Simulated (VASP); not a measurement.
# LuBr2O2 (a cell with a defect) in VASP: a series of runs, part 2 of 2

VASP 6.6.1. Earlier steps stand in the parts before.

**3. Single point, PBE**

File INCAR:

```
PREC = Accurate ; ENCUT = 520
EDIFF = 1E-6 ; ISMEAR = -1
SIGMA = 0.05 ; LREAL = False
LASPH = True ; NELM = 100
ALGO = Normal ; ISIF = 2
LWAVE = False ; LCHARG = False
GGA = PE ; NBANDS = 34
```

File KPOINTS:

```
regular mesh
0
Gamma
  4 4 2
```

File POSCAR:

```
LuBr2O2
1.0
    3.7526900000     -0.0007660000      0.0033560000
   -0.0007660000      3.7455880000      0.0009040000
    0.0074470000      0.0020060000      8.2894280000
Lu Br O
1 2 2
Direct
    0.7424090986      0.7843547542      0.3658675144
    0.2398244923      0.2457235087      0.1827917457
    0.7459628756      0.7131650972      0.8219230383
    0.5902296598      0.2934478089      0.4354557290
    0.2222710508      0.7324811698      0.4429610699
```

Potentials or basis: VASP PAW PBE potentials, release 64 (Lu, Br, O).

On the command line:

```sh
> cat potpaw_PBE.64/Lu/POTCAR potpaw_PBE.64/Br/POTCAR potpaw_PBE.64/O/POTCAR > POTCAR
> mpirun -np 1 vasp_std > vasp.out
```

OUTCAR:

```text
PREC = Accurate
   ENCUT = 520
   EDIFF = 1E-6
   ISMEAR = -1
   LREAL = False
   LASPH = True
   NELM = 100
   ISIF = 2
   GGA = PE

 ion  position               nearest neighbor table
   1  0.742  0.784  0.366-   5 1.92   4 2.01   5 2.06   4 2.07   2 2.96   2 2.98   2 3.14   2 3.15

   2  0.240  0.246  0.183-   1 2.96   1 2.98   1 3.14   1 3.15
   3  0.746  0.713  0.822-
   4  0.590  0.293  0.435-   1 2.01   1 2.07
   5  0.222  0.732  0.443-   1 1.92   1 2.06

  LATTYP: Found a triclinic cell.
 ALAT       =     9.0931755730
 B/A-ratio  =     0.4126931839
 C/A-ratio  =     0.4119120056
 COS(alpha) =     0.0004084115
 COS(beta)  =     0.0006090037
 COS(gamma) =     0.4110590186

  Lattice vectors:

 A1 = (   3.7452430000,  -0.0027720000,  -8.2860720000)
 A2 = (   3.7526900000,  -0.0007660000,   0.0033560000)
 A3 = (   0.0007660000,  -3.7455880000,  -0.0009040000)

Analysis of symmetry for initial positions (statically):
=====================================================================
 Subroutine PRICEL returns:
 Original cell was already a primitive cell.

 Routine SETGRP: Setting up the symmetry group for a
 triclinic supercell.

 Subroutine GETGRP returns: Found  1 space group operations
 (whereof  1 operations were pure point group operations)
 out of a pool of  2 trial point group operations.

The static configuration has the point symmetry C_1 .

Analysis of symmetry for dynamics (positions and initial velocities):
=====================================================================
 Subroutine PRICEL returns:
 Original cell was already a primitive cell.

 Routine SETGRP: Setting up the symmetry group for a
 triclinic supercell.

 Subroutine GETGRP returns: Found  1 space group operations
 (whereof  1 operations were pure point group operations)
 out of a pool of  2 trial point group operations.

The dynamic configuration has the point symmetry C_1 .

 Subroutine INISYM returns: Found  1 space group operations
 (whereof  1 operations are pure point group operations),
 and found     1 'primitive' translations

----------------------------------------------------------------------------------------

                                     Primitive cell

  volume of cell :     116.5163

  direct lattice vectors                    reciprocal lattice vectors
     3.752690000 -0.000766000  0.003356000     0.266475740  0.000054554 -0.000239408
    -0.000766000  3.745588000  0.000904000     0.000054554  0.266980805 -0.000064657
     0.007447000  0.002006000  8.289428000    -0.000107889 -0.000029138  0.120635689

  length of vectors
     3.752691579  3.745588187  8.289431588     0.266475853  0.266980819  0.120635741

  position of ions in fractional coordinates (direct lattice)
     0.742409099  0.784354754  0.365867514
     0.239824492  0.245723509  0.182791746
     0.745962876  0.713165097  0.821923038
     0.590229660  0.293447809  0.435455729
     0.222271051  0.732481170  0.442961070

  ion indices of the primitive-cell ions
   primitive index   ion index
                 1           1
                 2           2
                 3           3
                 4           4
[... 24 lines left out ...]
 ===========================================

 Found     20 irreducible k-points:

 Following reciprocal coordinates:
            Coordinates               Weight
  0.000000  0.000000  0.000000      1.000000
  0.250000 -0.000000 -0.000000      2.000000
  0.500000 -0.000000 -0.000000      1.000000
  0.000000  0.250000  0.000000      2.000000
  0.250000  0.250000  0.000000      2.000000
  0.500000  0.250000 -0.000000      2.000000
[... 12 lines left out ...]
  0.250000  0.500000  0.500000      2.000000
  0.500000  0.500000  0.500000      1.000000
   k-points           NKPTS =     20   k-points in BZ     NKDIM =     20   number of bands    NBANDS=     34
   number of dos      NEDOS =    301   number of ions     NIONS =      5
   total plane-waves  NPLWV =  50176
   dimension x,y,z NGX =    28 NGY =   28 NGZ =   64
   dimension x,y,z NGXF=    56 NGYF=   56 NGZF=  128
   ions per type =               1   2   2
   NGX,Y,Z   is equivalent  to a cutoff of  12.40, 12.43, 12.84 a.u.
   NGXF,Y,Z  is equivalent  to a cutoff of  24.81, 24.86, 25.67 a.u.
 SYSTEM =  unknown system
   PREC   = accura    normal or accurate (medium, high low for compatibility)
   ISTART =      0    job   : 0-new  1-cont  2-samecut
   ICHARG =      2    charge: 1-file 2-atom 10-const
   ISPIN  =      1    spin polarized calculation?
   LNONCOLLINEAR =      F non collinear calculations
   LSORBIT =      F    spin-orbit coupling
   LASPH  =      T    aspherical Exc in radial PAW
   ENCUT  =  520.0 eV  38.22 Ry    6.18 a.u.   6.98  6.96 15.41*2*pi/ulx,y,z
   NELM   =    100;   NELMIN=  2; NELMDL= -5     # of ELM steps
   EDIFF  = 0.1E-05   stopping-criterion for ELM
   LREAL  =      F    real-space projection
   EDIFFG = 0.1E-04   stopping-criterion for IOM
   NSW    =      0    number of steps for IOM
   IBRION =     -1    ionic relax: 0-MD 1-quasi-New 2-CG
   NFREE  =      0    steps in history (QN), initial steepest desc. (CG)
   ISIF   =      2    stress and relaxation
   ISYM   =      2    0-nonsym 1-usesym 2-fastsym
   POTIM  = 0.5000    time-step for ionic-motion
   TEBEG  =    0.0;   TEEND  =   0.0 temperature during run
   PSTRESS=    0.0 pullay stress
   NELECT =      51.0000    total number of electrons
   NUPDOWN=      -1.0000    fix difference up-down
   EMIN   =  10.00;   EMAX   =-10.00  energy-range for DOS
   EFERMI =   0.00;   METHOD = LEGACY
   ISMEAR =    -1;   SIGMA  =   0.05  broadening in eV -4-tet -1-fermi 0-gaus
   EFERMI_NEDOS =   21; number of points for ismear=-14 and -15
   IALGO  =     38    algorithm
   IMIX   =      4    mixing-type and parameters
     AMIX     =   0.40;   BMIX     =  1.00
     AMIX_MAG =   1.60;   BMIX_MAG =  1.00
  volume/ion in A,a.u.               =      23.30       157.26
  Fermi-wavevector in a.u.,A,eV,Ry     =   1.242995  2.348919 21.021488  1.545036
  Thomas-Fermi vector in A             =   2.377325
   LORBIT       =      0    0 simple, 1 ext, 2 COOP (PROOUT), +10 PAW based schemes
   GGA     = PE    functional components
   LHFCALC =     F    Hartree Fock is set to
   AEXX    =    0.0000 exact exchange contribution
   IVDW    =     0    specifies the selected vdW correction
   LEPSILON=     F    determine dielectric tensor
   LRPA    =     F    only Hartree local field effects (RPA)
 non-spin polarized calculation
  energy-cutoff  :      520.00
  volume of cell :      116.52
 maximum number of plane-waves:      3170
   NGX = 13   NGY = 13   NGZ = 31

 number of electron      50.9999998 magnetization

 Free energy of the ion-electron system (eV)
  ---------------------------------------------------
  ext. energy  EPLUGINS =         0.00000000
  ---------------------------------------------------
  free energy    TOTEN  =       -21.23447820 eV

  energy without entropy =      -21.15618758  energy(sigma->0) =      -21.19533289

 E-fermi :  -0.5406     XC(G=0):  -8.6763

 val. band max:       -0.5537007628   @ k =   0.0000   0.0000   0.5000
 cond. band min:      -0.5399149751   @ k =   0.2500   0.2500   0.0000
 fundamental gap:      0.0137857877
 Fermi energy:        -0.5405712347

 k-point     1 :       0.0000    0.0000    0.0000
  band No.  band energies     occupation
      1     -54.1512      2.00000
      2     -25.1946      2.00000
      3     -25.0980      2.00000
      4     -24.9638      2.00000
      5     -18.1196      2.00000
      6     -16.6732      2.00000
[... 729 lines left out ...]
     33       8.1552      0.00000
     34       9.2813      0.00000

------------------------ aborting loop because EDIFF is reached ----------------------------------------

  FORCE on cell =-STRESS in cart. coord.  units (eV):
  Direction    XX          YY          ZZ          XY          YZ          ZX
  --------------------------------------------------------------------------------------
  -------------------------------------------------------------------------------------
  Total        8.8308537      8.0559867      3.3886743      1.0899045     -0.4981197      0.9423566
  in kB      121.4301149    110.7751782     46.5965263     14.9869115     -6.8494775     12.9580302
  external PRESSURE =      92.9339398 kB  Pullay stress =       0.0000000 kB

 VOLUME and BASIS-vectors are now :
 -----------------------------------------------------------------------------
  energy-cutoff  :      520.00
  volume of cell :      116.52
      direct lattice vectors                 reciprocal lattice vectors
     3.752690000 -0.000766000  0.003356000     0.266475740  0.000054554 -0.000239408
    -0.000766000  3.745588000  0.000904000     0.000054554  0.266980805 -0.000064657
     0.007447000  0.002006000  8.289428000    -0.000107889 -0.000029138  0.120635689

 POSITION                                       TOTAL-FORCE (eV/Angst)
 -----------------------------------------------------------------------------------
      2.78815      2.93803      3.03603        -1.084148      1.172199     -1.831809
      0.90116      0.92056      1.51627        -0.305026     -0.089265     -1.338962
      2.80494      2.67230      6.81642         0.037443      0.000864      0.043309
      2.21797      1.09956      3.61193         0.283480     -0.651696      1.083841
      0.83685      2.74429      3.67330         1.068252     -0.432101      2.043621
 -----------------------------------------------------------------------------------
    total drift:                                0.000810      0.000402      0.000696

  FREE ENERGIE OF THE ION-ELECTRON SYSTEM (eV)
  ---------------------------------------------------
  free  energy   TOTEN  =       -21.2344781977 eV

  energy  without entropy=      -21.1561875799  energy(sigma->0) =      -21.19533289
```

stdout:

```text
POSCAR found type information on POSCAR LuBrO
 POSCAR found :  3 types and       5 ions
 scaLAPACK will be used
 LDA part: xc-table for (Slater+PW92), standard interpolation
 POSCAR, INCAR and KPOINTS ok, starting setup
 FFT: planning ... GRIDC
 FFT: planning ... GRID_SOFT
 FFT: planning ... GRID
 WAVECAR not read
 entering main loop
```

It took 57 s on 1 thread of Intel Xeon 6975P-C (Granite Rapids), shared host; peak memory 0.26 GiB.

Results:

```yaml
Free_energy: -21.2345 eV
Pressure: 9.3 GPa
Largest_force: 2.430 eV/Å
Band_gap_on_the_k_mesh: none (metal or under the smearing width)
```

Forces in eV/Å, atoms in the order of the input:
```
Lu  -1.084  1.172 -1.832
Br  -0.305 -0.089 -1.339
Br   0.037  0.001  0.043
O    0.283 -0.652  1.084
O    1.068 -0.432  2.044
```

Stress tensor (GPa, compression positive):
```
12.14  1.50  1.30
 1.50 11.08 -0.68
 1.30 -0.68  4.66
```

Levels at points of the mesh, in eV from the Fermi level:
```
           k point  band 23  band 24  band 25  band 26  band 27  band 28
(0.00, 0.00, 0.00)    -0.69    -0.05    -0.04     0.06     0.30     4.10
(0.50, 0.00, 0.00)    -0.92    -0.68    -0.25     0.15     0.18     5.94
(0.00, 0.50, 0.00)    -0.76    -0.66    -0.26     0.16     0.31     5.74
(0.50, 0.50, 0.00)    -1.14    -0.60    -0.37    -0.08     0.48     4.19
(0.00, 0.00, 0.50)    -0.90    -0.20    -0.03    -0.01     0.17     4.40
(0.50, 0.00, 0.50)    -0.96    -0.37    -0.20     0.16     0.28     5.96
(0.00, 0.50, 0.50)    -0.77    -0.36    -0.22     0.16     0.35     5.71
(0.50, 0.50, 0.50)    -1.22    -0.65    -0.47    -0.15     0.48     4.50
```

Caveat: the k mesh is coarse (spacing up to 0.42 Å⁻¹), so the values aren't converged; an odd number of electrons without spin polarisation forces a metal; a magnetic or distorted state may lie lower. Spin-orbit coupling is left out, which matters for the levels of Lu.

**4. Single point, PBE**

File INCAR:

```
SYSTEM = LuBr2O2
PREC = Accurate
ENCUT = 520
EDIFF = 1E-6
ISMEAR = -1
SIGMA = 0.05
LREAL = .FALSE.
LASPH = .TRUE.
NELM = 100
ALGO = Normal
ISIF = 2
LWAVE = .FALSE.
LCHARG = .FALSE.
GGA = PE
NBANDS = 34
```

File KPOINTS:

```
regular mesh
0
G
  4 4 2
  0 0 0
```

File POSCAR:

```
LuBr2O2
1.0
    3.7526900000     -0.0007660000      0.0033560000
   -0.0007660000      3.7455880000      0.0009040000
    0.0074470000      0.0020060000      8.2894280000
Lu Br O
1 2 2
Direct
    0.7333530238      0.7801184354      0.3656522067
    0.2154363866      0.2103607476      0.1666661233
    0.7356614285      0.7082534145      0.8160649757
    0.5329133950      0.2900005649      0.4210248744
    0.2287984223      0.7134468894      0.4188195128
```

On the command line:

```sh
> cat potpaw_PBE.64/Lu/POTCAR potpaw_PBE.64/Br/POTCAR potpaw_PBE.64/O/POTCAR > POTCAR
> mpirun -np 1 vasp_std > vasp.out
```

Wall time 63 s (1 thread of Intel Xeon 6975P-C (Granite Rapids), shared host); peak memory 0.26 GiB.

The run converged. Its results:

* Free energy: -20.9197 eV
* Pressure: 10.9 GPa
* Largest force: 2.793 eV/Å
* Band gap on the k mesh: none (metal or under the smearing width)

Forces in eV/Å, atoms in the order of the input:
```
Lu   0.067  1.857 -1.808
Br  -0.623 -0.253 -1.610
Br   0.065  0.036 -0.082
O    0.499 -0.068  1.192
O   -0.008 -1.573  2.308
```

Stress tensor (GPa, compression positive):
```
18.12  2.38  1.26
 2.38 10.08 -0.42
 1.26 -0.42  4.40
```

Levels at points of the mesh, in eV from the Fermi level:
```
           k point  band 22  band 23  band 24  band 25  band 26  band 27  band 28  band 29  band 30  band 31
(0.00, 0.00, 0.00)    -1.07    -0.92    -0.08    -0.06     0.15     0.33     3.76     6.13     6.65     7.55
(0.50, 0.00, 0.00)    -1.27    -0.90    -0.80    -0.23     0.14     0.34     5.49     6.07     6.61     8.22
(0.00, 0.50, 0.00)    -1.46    -0.86    -0.71    -0.15     0.14     0.35     5.57     5.75     5.97     7.22
(0.50, 0.50, 0.00)    -1.60    -1.39    -0.81    -0.69    -0.10     0.20     3.86     6.93     7.37     7.72
(0.00, 0.00, 0.50)    -1.06    -1.01    -0.22    -0.03    -0.01     0.24     4.18     6.05     6.86     7.33
(0.50, 0.00, 0.50)    -1.54    -0.91    -0.59    -0.07     0.15     0.38     5.62     6.01     6.52     7.70
(0.00, 0.50, 0.50)    -1.51    -0.78    -0.47    -0.07     0.15     0.37     5.57     5.80     5.98     7.16
(0.50, 0.50, 0.50)    -1.43    -1.42    -1.01    -0.72    -0.19     0.19     4.24     6.76     7.20     7.60
```

Caveat: the k mesh is coarse (spacing up to 0.42 Å⁻¹), so the values aren't converged; an odd number of electrons without spin polarisation forces a metal; a magnetic or distorted state may lie lower. The run has no spin-orbit coupling, so splittings on Lu are missing.

**5. Molecular dynamics, PBE**

File INCAR:

```
PREC = Accurate ; ENCUT = 520
EDIFF = 1E-5 ; ISMEAR = -1
SIGMA = 0.05 ; LREAL = False
LASPH = True ; NELM = 80
ALGO = Normal ; ISIF = 2
LWAVE = False ; LCHARG = False
GGA = PE ; NBANDS = 34
IBRION = 0 ; NSW = 40
POTIM = 1.0 ; TEBEG = 1200.0
TEEND = 1200.0 ; ISYM = 0
NELMIN = 4 ; RANDOM_SEED = 278149 0 0
MDALGO = 3 ; LANGEVIN_GAMMA = 10 10 10
```

File KPOINTS:

```
regular mesh
0
Gamma
  4 4 2
```

File POSCAR:

```
LuBr2O2
1.0
    3.7526900000     -0.0007660000      0.0033560000
   -0.0007660000      3.7455880000      0.0009040000
    0.0074470000      0.0020060000      8.2894280000
Lu Br O
1 2 2
Direct
    0.7361370000      0.7917700000      0.3431950000
    0.2383330000      0.2827550000      0.1961380000
    0.7330700000      0.6913330000      0.8344780000
    0.7441240000      0.2734620000      0.5197490000
    0.2300320000      0.7007630000      0.5248490000
```

On the command line:

```sh
> cat potpaw_PBE.64/Lu/POTCAR potpaw_PBE.64/Br/POTCAR potpaw_PBE.64/O/POTCAR > POTCAR
> mpirun -np 1 vasp_std > vasp.out
```

Run time: 14 min. Hardware: 1 thread of Intel Xeon 6975P-C (Granite Rapids), shared host; peak memory 0.33 GiB.

The path:
| step | potential energy change (eV) | largest force (eV/Å) | pressure (GPa) | volume (Å³) | temperature (K) |
| --- | --- | --- | --- | --- | --- |
| 1 | 0.0000 | 4.2277 | -6.07 | 116.52 | 1508 |
| 2 | -0.0222 | 4.1962 | -6.02 | 116.52 | 1519 |
| 3 | -0.0456 | 4.1645 | -5.90 | 116.52 | 1528 |
| 4 | -0.0714 | 4.1228 | -5.85 | 116.52 | 1630 |
| 5 | -0.1025 | 4.0653 | -5.64 | 116.52 | 1765 |
| 6 | -0.1371 | 3.9989 | -5.47 | 116.52 | 1756 |
| 7 | -0.1681 | 3.9327 | -5.33 | 116.52 | 1756 |
| 8 | -0.2000 | 3.8644 | -5.10 | 116.52 | 1860 |
| 9 | -0.2372 | 3.7774 | -4.91 | 116.52 | 1978 |
| 10 | -0.2778 | 3.6749 | -4.63 | 116.52 | 2033 |
| 11 | -0.3183 | 3.5670 | -4.38 | 116.52 | 1969 |
| 12 | -0.3557 | 3.4574 | -4.05 | 116.52 | 1844 |
| 13 | -0.3899 | 3.3492 | -3.79 | 116.52 | 1808 |
| 14 | -0.4228 | 3.2403 | -3.47 | 116.52 | 1824 |
| 15 | -0.4578 | 3.1330 | -3.14 | 116.52 | 1752 |
| 16 | -0.4881 | 3.0311 | -2.81 | 116.52 | 1701 |
| 17 | -0.5165 | 2.9305 | -2.49 | 116.52 | 1732 |
| 18 | -0.5450 | 2.8250 | -2.13 | 116.52 | 1762 |
| 19 | -0.5690 | 2.7164 | -1.83 | 116.52 | 1708 |
| 20 | -0.5899 | 2.6133 | -1.46 | 116.52 | 1652 |
| 21 | -0.6111 | 2.5072 | -1.10 | 116.52 | 1673 |
| 22 | -0.6325 | 2.3981 | -0.64 | 116.52 | 1705 |
| 23 | -0.6490 | 2.3029 | -0.33 | 116.52 | 1706 |
| 24 | -0.6636 | 2.2195 | 0.05 | 116.52 | 1679 |
| 25 | -0.6788 | 2.1382 | 0.55 | 116.52 | 1756 |
| 26 | -0.6933 | 2.0793 | 0.84 | 116.52 | 1866 |
| 27 | -0.7070 | 2.0269 | 1.29 | 116.52 | 1913 |
| 28 | -0.7222 | 1.9638 | 1.76 | 116.52 | 1847 |
| 29 | -0.7314 | 1.9273 | 2.00 | 116.52 | 1804 |
| 30 | -0.7338 | 1.9388 | 2.64 | 116.52 | 1836 |
| 31 | -0.7343 | 1.9853 | 2.91 | 116.52 | 1885 |
| 32 | -0.7345 | 2.0398 | 3.45 | 116.52 | 1974 |
| 33 | -0.7329 | 2.1423 | 3.69 | 116.52 | 1924 |
| 34 | -0.7303 | 2.2809 | 3.98 | 116.52 | 1813 |
| 35 | -0.7284 | 2.4140 | 4.66 | 116.52 | 1688 |
| 36 | -0.7296 | 2.4985 | 4.94 | 116.52 | 1620 |
| 37 | -0.7386 | 2.5027 | 4.93 | 116.52 | 1665 |
| 38 | -0.7557 | 2.4379 | 5.00 | 116.52 | 1639 |
| 39 | -0.7767 | 2.3042 | 5.12 | 116.52 | 1579 |
| 40 | -0.7947 | 2.1519 | 5.21 | 116.52 | 1611 |

Caveat: the k mesh is coarse (spacing up to 0.42 Å⁻¹), so the values aren't converged. The run has no spin-orbit coupling, so splittings on Lu are missing.
